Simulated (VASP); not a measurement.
**MoSe₂ (relaxed from the CdI2 structure, space group P-3m1): computed properties**

Method: r2SCAN meta-GGA, VASP's PBE PAW potentials (set 64) (plane waves; VASP).

| Property | Result |
|---|---|
| space group | P-3m1 (164) |
| cell | a = b = 3.3118 Å, c = 6.7343 Å, α = β = 90.00°, γ = 120.00° |
| volume per atom | 21.32 Å³/atom |
| band gap (over mesh and band path) | none (metal, semimetal or under 0.01 eV) |
| density | 6.59 g/cm³ |

```yaml
crystal:
  lattice:
    - [3.31184, 0.00000, 0.00000]
    - [-1.65592, 2.86814, 0.00000]
    - [0.00000, 0.00000, 6.73433]
  atoms:
    - { symbol: Mo, position: [0.00000, 0.00000, 0.00000] }
    - { symbol: Se, position: [0.33333, 0.66667, 0.25034] }
    - { symbol: Se, position: [0.66667, 0.33333, 0.74966] }
```

The structure was generated: MoSe2 was put into the CdI2 type (P-3m1), which need not be its known phase. It was relaxed first, which changed the volume by -13 %. Symmetry was kept, so distortions that lower it aren't found.
